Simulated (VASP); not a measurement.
# Li3TeCl (Pm-3m) in VASP: single point with PBEsol

Aim: the single point of Li3TeCl with PBEsol.

All numbers are computed with VASP 6.6.1; they aren't measurements. Logs are shortened: lines on timing, memory, paths and dates and some standing lists are left out, and cuts for length are marked.

## (1) The crystal as given

The structure is cubic, space group Pm-3m (No. 221). Conventional cell: a = 5.643 Å, b = 5.643 Å, c = 5.643 Å, α = 90.00°, β = 90.00°, γ = 90.00°. Around Cl (site symmetry m-3m) lie 12 Li at 3.99 Å. Te (site symmetry m-3m) has 6 Li at 2.82 Å as nearest neighbours. Around Li (site symmetry 4/mmm) lie 2 Te at 2.82 Å.

The cell was built by a generator and needn't be a form met in nature.

## (2) Single point, PBEsol

INCAR

```
PREC = Accurate
ENCUT = 520
EDIFF = 1E-6
ISMEAR = 0
SIGMA = 0.1
LREAL = F
LASPH = T
NELM = 100
ALGO = Normal
ISIF = 2
LWAVE = F
LCHARG = F
GGA = PS
NBANDS = 19
```

KPOINTS

```
regular mesh
0
Gamma
  4 4 4
```

POSCAR

```
Li3TeCl
1.0
    5.6430000000      0.0000000000      0.0000000000
    0.0000000000      5.6430000000      0.0000000000
    0.0000000000      0.0000000000      5.6430000000
Cl Te Li
1 1 3
Direct
    0.0000000000      0.0000000000      0.0000000000
    0.5000000000      0.5000000000      0.5000000000
    0.5000000000      0.5000000000      0.0000000000
    0.5000000000      0.0000000000      0.5000000000
    0.0000000000      0.5000000000      0.5000000000
```

Potentials or basis: VASP PAW PBE potentials, release 64 (Cl, Te, Li_sv).

Run with:

```
> cat potpaw_PBE.64/Cl/POTCAR potpaw_PBE.64/Te/POTCAR potpaw_PBE.64/Li_sv/POTCAR > POTCAR
> mpirun -np 1 vasp_std > vasp.out
```

OUTCAR:

```text
PREC = Accurate
   ENCUT = 520
   EDIFF = 1E-6
   ISMEAR = 0
   LREAL = F
   LASPH = T
   NELM = 100
   ISIF = 2
   GGA = PS

 ion  position               nearest neighbor table
   1  0.000  0.000  0.000-
   2  0.500  0.500  0.500-   3 2.82   4 2.82   5 2.82   3 2.82   4 2.82   5 2.82
   3  0.500  0.500  0.000-   2 2.82   2 2.82
   4  0.500  0.000  0.500-   2 2.82   2 2.82
   5  0.000  0.500  0.500-   2 2.82   2 2.82

  LATTYP: Found a simple cubic cell.
 ALAT       =     5.6430000000

  Lattice vectors:

 A1 = (   5.6430000000,   0.0000000000,   0.0000000000)
 A2 = (   0.0000000000,   5.6430000000,   0.0000000000)
 A3 = (   0.0000000000,   0.0000000000,   5.6430000000)

Analysis of symmetry for initial positions (statically):
=====================================================================
 Subroutine PRICEL returns:
 Original cell was already a primitive cell.

 Routine SETGRP: Setting up the symmetry group for a
 simple cubic supercell.

 Subroutine GETGRP returns: Found 48 space group operations
 (whereof 48 operations were pure point group operations)
 out of a pool of 48 trial point group operations.

The static configuration has the point symmetry O_h .

Analysis of symmetry for dynamics (positions and initial velocities):
=====================================================================
 Subroutine PRICEL returns:
 Original cell was already a primitive cell.

 Routine SETGRP: Setting up the symmetry group for a
 simple cubic supercell.

 Subroutine GETGRP returns: Found 48 space group operations
 (whereof 48 operations were pure point group operations)
 out of a pool of 48 trial point group operations.

The dynamic configuration has the point symmetry O_h .

 Subroutine INISYM returns: Found 48 space group operations
 (whereof 48 operations are pure point group operations),
 and found     1 'primitive' translations

----------------------------------------------------------------------------------------

                                     Primitive cell

  volume of cell :     179.6926

  direct lattice vectors                    reciprocal lattice vectors
     5.643000000  0.000000000  0.000000000     0.177210704  0.000000000  0.000000000
     0.000000000  5.643000000  0.000000000     0.000000000  0.177210704  0.000000000
     0.000000000  0.000000000  5.643000000     0.000000000  0.000000000  0.177210704

  length of vectors
     5.643000000  5.643000000  5.643000000     0.177210704  0.177210704  0.177210704

  position of ions in fractional coordinates (direct lattice)
     0.000000000  0.000000000  0.000000000
     0.500000000  0.500000000  0.500000000
     0.500000000  0.500000000  0.000000000
     0.500000000  0.000000000  0.500000000
     0.000000000  0.500000000  0.500000000

  ion indices of the primitive-cell ions
   primitive index   ion index
                 1           1
                 2           2
                 3           3
                 4           4
                 5           5

----------------------------------------------------------------------------------------

 KPOINTS: regular mesh

Automatic generation of k-mesh.
 Grid dimensions read from file:
 generate k-points for:    4    4    4

 Generating k-lattice:

  Cartesian coordinates                     Fractional coordinates (reciprocal lattice)
     0.044302676  0.000000000  0.000000000     0.250000000  0.000000000  0.000000000
     0.000000000  0.044302676  0.000000000     0.000000000  0.250000000  0.000000000
     0.000000000  0.000000000  0.044302676     0.000000000  0.000000000  0.250000000

  Length of vectors
     0.044302676  0.044302676  0.044302676

  Shift w.r.t. Gamma in fractional coordinates (k-lattice)
     0.000000000  0.000000000  0.000000000

 Subroutine IBZKPT returns following result:
 ===========================================

 Found     10 irreducible k-points:

 Following reciprocal coordinates:
            Coordinates               Weight
  0.000000  0.000000  0.000000      1.000000
  0.250000  0.000000  0.000000      6.000000
  0.500000  0.000000  0.000000      3.000000
  0.250000  0.250000  0.000000     12.000000
  0.500000  0.250000  0.000000     12.000000
  0.500000  0.500000  0.000000      3.000000
  0.250000  0.250000  0.250000      8.000000
  0.500000  0.250000  0.250000     12.000000
  0.500000  0.500000  0.250000      6.000000
  0.500000  0.500000  0.500000      1.000000
   k-points           NKPTS =     10   k-points in BZ     NKDIM =     10   number of bands    NBANDS=     19
   number of dos      NEDOS =    301   number of ions     NIONS =      5
   total plane-waves  NPLWV =  74088
   dimension x,y,z NGX =    42 NGY =   42 NGZ =   42
   dimension x,y,z NGXF=    84 NGYF=   84 NGZF=   84
   ions per type =               1   1   3
   NGX,Y,Z   is equivalent  to a cutoff of  12.37, 12.37, 12.37 a.u.
   NGXF,Y,Z  is equivalent  to a cutoff of  24.75, 24.75, 24.75 a.u.
 SYSTEM =  unknown system
   PREC   = accura    normal or accurate (medium, high low for compatibility)
   ISTART =      0    job   : 0-new  1-cont  2-samecut
   ICHARG =      2    charge: 1-file 2-atom 10-const
   ISPIN  =      1    spin polarized calculation?
   LNONCOLLINEAR =      F non collinear calculations
   LSORBIT =      F    spin-orbit coupling
   LASPH  =      T    aspherical Exc in radial PAW
   ENCUT  =  520.0 eV  38.22 Ry    6.18 a.u.  10.49 10.49 10.49*2*pi/ulx,y,z
   NELM   =    100;   NELMIN=  2; NELMDL= -5     # of ELM steps
   EDIFF  = 0.1E-05   stopping-criterion for ELM
   LREAL  =      F    real-space projection
   EDIFFG = 0.1E-04   stopping-criterion for IOM
   NSW    =      0    number of steps for IOM
   IBRION =     -1    ionic relax: 0-MD 1-quasi-New 2-CG
   NFREE  =      0    steps in history (QN), initial steepest desc. (CG)
   ISIF   =      2    stress and relaxation
   ISYM   =      2    0-nonsym 1-usesym 2-fastsym
   POTIM  = 0.5000    time-step for ionic-motion
   TEBEG  =    0.0;   TEEND  =   0.0 temperature during run
   PSTRESS=    0.0 pullay stress
   NELECT =      22.0000    total number of electrons
   NUPDOWN=      -1.0000    fix difference up-down
   EMIN   =  10.00;   EMAX   =-10.00  energy-range for DOS
   EFERMI =   0.00;   METHOD = LEGACY
   ISMEAR =     0;   SIGMA  =   0.10  broadening in eV -4-tet -1-fermi 0-gaus
   EFERMI_NEDOS =   21; number of points for ismear=-14 and -15
   IALGO  =     38    algorithm
   IMIX   =      4    mixing-type and parameters
     AMIX     =   0.40;   BMIX     =  1.00
     AMIX_MAG =   1.60;   BMIX_MAG =  1.00
  volume/ion in A,a.u.               =      35.94       242.53
  Fermi-wavevector in a.u.,A,eV,Ry     =   0.812904  1.536165  8.990895  0.660812
  Thomas-Fermi vector in A             =   1.922531
   LORBIT       =      0    0 simple, 1 ext, 2 COOP (PROOUT), +10 PAW based schemes
   GGA     = PS    functional components
   LHFCALC =     F    Hartree Fock is set to
   AEXX    =    0.0000 exact exchange contribution
   IVDW    =     0    specifies the selected vdW correction
   LEPSILON=     F    determine dielectric tensor
   LRPA    =     F    only Hartree local field effects (RPA)
 non-spin polarized calculation
 Gauss-broadening in eV      SIGMA  =   0.10
  energy-cutoff  :      520.00
  volume of cell :      179.69
 maximum number of plane-waves:      4945
 NGX is ok and might be reduce to    42
   NGX = 21   NGY = 21   NGZ = 21

 number of electron      21.9999978 magnetization

 Free energy of the ion-electron system (eV)
  ---------------------------------------------------
  ext. energy  EPLUGINS =         0.00000000
  ---------------------------------------------------
  free energy    TOTEN  =       -15.79103344 eV

  energy without entropy =      -15.79103344  energy(sigma->0) =      -15.79103344

 E-fermi :  -1.0102     XC(G=0):  -6.2107

 val. band max:       -1.4631562316   @ k =   0.5000   0.5000   0.0000
 cond. band min:       1.3357519648   @ k =   0.0000   0.0000   0.0000
 fundamental gap:      2.7989081964
 Fermi energy:        -1.0102329951

 k-point     1 :       0.0000    0.0000    0.0000
  band No.  band energies     occupation
      1     -46.6620      2.00000
      2     -46.6613      2.00000
      3     -46.6613      2.00000
      4     -13.3670      2.00000
      5     -10.3224      2.00000
      6      -2.3375      2.00000
[... 11 lines left out ...]
     18       6.0955      0.00000
     19       6.0955      0.00000

 k-point     2 :       0.2500    0.0000    0.0000
  band No.  band energies     occupation
      1     -46.6619      2.00000
      2     -46.6613      2.00000
      3     -46.6612      2.00000
      4     -13.3650      2.00000
      5     -10.3265      2.00000
      6      -2.3669      2.00000
[... 11 lines left out ...]
     18       5.5832      0.00000
     19       5.7377      0.00000

 k-point     3 :       0.5000    0.0000    0.0000
  band No.  band energies     occupation
      1     -46.6617      2.00000
      2     -46.6615      2.00000
      3     -46.6613      2.00000
      4     -13.3629      2.00000
      5     -10.3308      2.00000
      6      -2.3842      2.00000
[... 11 lines left out ...]
     18       5.5251      0.00000
     19       5.5614      0.00000

 k-point     4 :       0.2500    0.2500    0.0000
  band No.  band energies     occupation
      1     -46.6618      2.00000
      2     -46.6614      2.00000
      3     -46.6613      2.00000
      4     -13.3631      2.00000
      5     -10.3298      2.00000
      6      -2.4685      2.00000
[... 11 lines left out ...]
     18       5.1132      0.00000
     19       5.7414      0.00000

 k-point     5 :       0.5000    0.2500    0.0000
  band No.  band energies     occupation
      1     -46.6617      2.00000
      2     -46.6615      2.00000
      3     -46.6613      2.00000
      4     -13.3612      2.00000
      5     -10.3330      2.00000
      6      -2.5003      2.00000
[... 11 lines left out ...]
     18       5.3986      0.00000
     19       5.6518      0.00000

 k-point     6 :       0.5000    0.5000    0.0000
  band No.  band energies     occupation
      1     -46.6615      2.00000
      2     -46.6615      2.00000
      3     -46.6614      2.00000
      4     -13.3595      2.00000
      5     -10.3352      2.00000
      6      -2.5933      2.00000
[... 11 lines left out ...]
     18       5.4525      0.00000
     19       5.7855      0.00000

 k-point     7 :       0.2500    0.2500    0.2500
  band No.  band energies     occupation
      1     -46.6617      2.00000
      2     -46.6614      2.00000
      3     -46.6614      2.00000
      4     -13.3613      2.00000
      5     -10.3327      2.00000
      6      -2.3475      2.00000
[... 11 lines left out ...]
     18       6.4215      0.00000
     19       6.4215      0.00000

 k-point     8 :       0.5000    0.2500    0.2500
  band No.  band energies     occupation
      1     -46.6616      2.00000
      2     -46.6615      2.00000
      3     -46.6613      2.00000
      4     -13.3596      2.00000
      5     -10.3357      2.00000
      6      -2.4613      2.00000
[... 11 lines left out ...]
     18       5.5776      0.00000
     19       6.4343      0.00000

 k-point     9 :       0.5000    0.5000    0.2500
  band No.  band energies     occupation
      1     -46.6615      2.00000
      2     -46.6615      2.00000
      3     -46.6614      2.00000
      4     -13.3579      2.00000
      5     -10.3383      2.00000
      6      -2.4451      2.00000
[... 11 lines left out ...]
     18       5.5352      0.00000
     19       5.7468      0.00000

 k-point    10 :       0.5000    0.5000    0.5000
  band No.  band energies     occupation
      1     -46.6614      2.00000
      2     -46.6614      2.00000
      3     -46.6614      2.00000
      4     -13.3563      2.00000
      5     -10.3414      2.00000
      6      -2.1463      2.00000
[... 11 lines left out ...]
     18       5.7633      0.00000
     19       5.7634      0.00000

------------------------ aborting loop because EDIFF is reached ----------------------------------------

  FORCE on cell =-STRESS in cart. coord.  units (eV):
  Direction    XX          YY          ZZ          XY          YZ          ZX
  --------------------------------------------------------------------------------------
  -------------------------------------------------------------------------------------
  Total       -3.3677526     -3.3677526     -3.3677526     -0.0000000      0.0000000      0.0000000
  in kB      -30.0275994    -30.0275994    -30.0275994     -0.0000000      0.0000000      0.0000000
  external PRESSURE =     -30.0275994 kB  Pullay stress =       0.0000000 kB

 VOLUME and BASIS-vectors are now :
 -----------------------------------------------------------------------------
  energy-cutoff  :      520.00
  volume of cell :      179.69
      direct lattice vectors                 reciprocal lattice vectors
     5.643000000  0.000000000  0.000000000     0.177210704  0.000000000  0.000000000
     0.000000000  5.643000000  0.000000000     0.000000000  0.177210704  0.000000000
     0.000000000  0.000000000  5.643000000     0.000000000  0.000000000  0.177210704

 POSITION                                       TOTAL-FORCE (eV/Angst)
 -----------------------------------------------------------------------------------
      0.00000      0.00000      0.00000         0.000000      0.000000      0.000000
      2.82150      2.82150      2.82150         0.000000      0.000000      0.000000
      2.82150      2.82150      0.00000         0.000000      0.000000      0.000000
      2.82150      0.00000      2.82150         0.000000      0.000000      0.000000
      0.00000      2.82150      2.82150         0.000000      0.000000      0.000000
 -----------------------------------------------------------------------------------
    total drift:                                0.000000     -0.000000     -0.000000

  FREE ENERGIE OF THE ION-ELECTRON SYSTEM (eV)
  ---------------------------------------------------
  free  energy   TOTEN  =       -15.7910334365 eV

  energy  without entropy=      -15.7910334365  energy(sigma->0) =      -15.79103344
```

It took 26 s on 1 thread of Intel Xeon 6975P-C (Granite Rapids), shared host; peak memory 0.26 GiB.

What came out:

```
Free energy            : -15.7910 eV
Band gap on the k mesh : 2.80 eV, indirect (least direct gap 2.89 eV)
```

Levels at points of the mesh, in eV from the valence-band top:
| k point | band 9 | band 10 | band 11 | band 12 | band 13 | band 14 |
| --- | --- | --- | --- | --- | --- | --- |
| (0.00, 0.00, 0.00) | -0.09 | -0.09 | -0.09 | 2.80 | 4.82 | 4.82 |
| (0.50, 0.00, 0.00) | -0.50 | -0.29 | -0.29 | 4.32 | 5.06 | 5.55 |
| (0.50, 0.50, 0.00) | -0.26 | 0.00 | 0.00 | 3.55 | 4.69 | 5.49 |
| (0.50, 0.50, 0.50) | -0.49 | -0.49 | -0.49 | 4.40 | 4.40 | 4.40 |

Caveat: the cutoff is under 1.25 times the usual one of these potentials, so pressure, stress and relaxed cells hold a basis-set (Pulay) error; the PAW data sets were made with another functional, which shifts forces and pressure a little; spin-orbit coupling is left out, which moves the levels of the heavy elements. A k mesh can miss the band edges.
